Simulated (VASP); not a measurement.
Method: PBEsol GGA, VASP's PBE PAW potentials (set 64) (plane waves; VASP).

VASP ran on this input.

File POSCAR:
```
TlCl
1
    3.7676644755     0.0000000000     0.0000000000
    0.0000000000     3.7676644755     0.0000000000
    0.0000000000     0.0000000000     3.7676644755
Tl Cl
1 1
Direct
  0.0000000000   0.0000000000   0.0000000000
  0.5000000000   0.5000000000   0.5000000000
```

### KPOINTS
```
Regular mesh
0
gamma
6 6 6
0 0 0
```

**INCAR**
```
ISIF=3   ! ions, shape and volume
ENCUT=480   ! plane-wave cut-off (eV)
PREC=Accurate
LMAXMIX=4   ! l cut-off of mixed one-centre charges
PSTRESS=300   ! kbar
LCHARG=.FALSE.
LASPH=.TRUE.   ! aspherical one-centre terms
NELM=100
EDIFFG=-0.01   ! ionic stop
GGA=PS
ALGO=Normal   ! blocked Davidson
EDIFF=1E-7   ! SCF stop (eV)
ISMEAR=0   ! Gaussian
SIGMA=0.05
SYSTEM=TlCl
IBRION=2   ! conjugate gradients
NSW=40
LWAVE=.FALSE.
LREAL=.FALSE.
```

POTCAR, in this order: Tl_d Cl (PBE.64 set). Program: vasp_std.

Energy and stress use the plane-wave basis of the starting cell. Unless said otherwise, spin-orbit coupling is left out, though it shifts the bands of the heavy elements here.

**Question.** What does the run give for the energy per atom (σ→0), volume per atom, band gap (on the k-mesh)?

**Answer.** 
The energy per atom (σ→0) comes out as -2.678 eV/atom and the band gap (on the k-mesh) is none (metal, semimetal or under 0.01 eV). The volume per atom is 18.22 Å³/atom.

File OSZICAR:
```
...
       N       E                     dE             d eps       ncg     rms          rms(c)
DAV:   1    -0.535570934161E+01    0.10196E-01   -0.81995E-03   560   0.906E-01    0.121E-01
DAV:   2    -0.535534183309E+01    0.36751E-03   -0.69021E-04   560   0.265E-01    0.478E-02
DAV:   3    -0.535528498317E+01    0.56850E-04   -0.21021E-04   560   0.146E-01    0.350E-02
DAV:   4    -0.535528613343E+01   -0.11503E-05   -0.56918E-06   584   0.216E-02    0.938E-03
DAV:   5    -0.535528658342E+01   -0.44999E-06   -0.79692E-07   620   0.992E-03    0.196E-03
DAV:   6    -0.535528664928E+01   -0.65866E-07   -0.41745E-08   280   0.198E-03
  18 F= 0.14689446E+01 E0= 0.14689450E+01  d E =-.162240E-03
```

The compound is TlCl in the CsCl type structure. This run relaxes it under an external pressure of 30 GPa. Symmetry was kept, so distortions that lower it aren't found. The k-mesh is coarse (spacing up to 0.32 per Å, 2π included), so the numbers may not be converged in it.
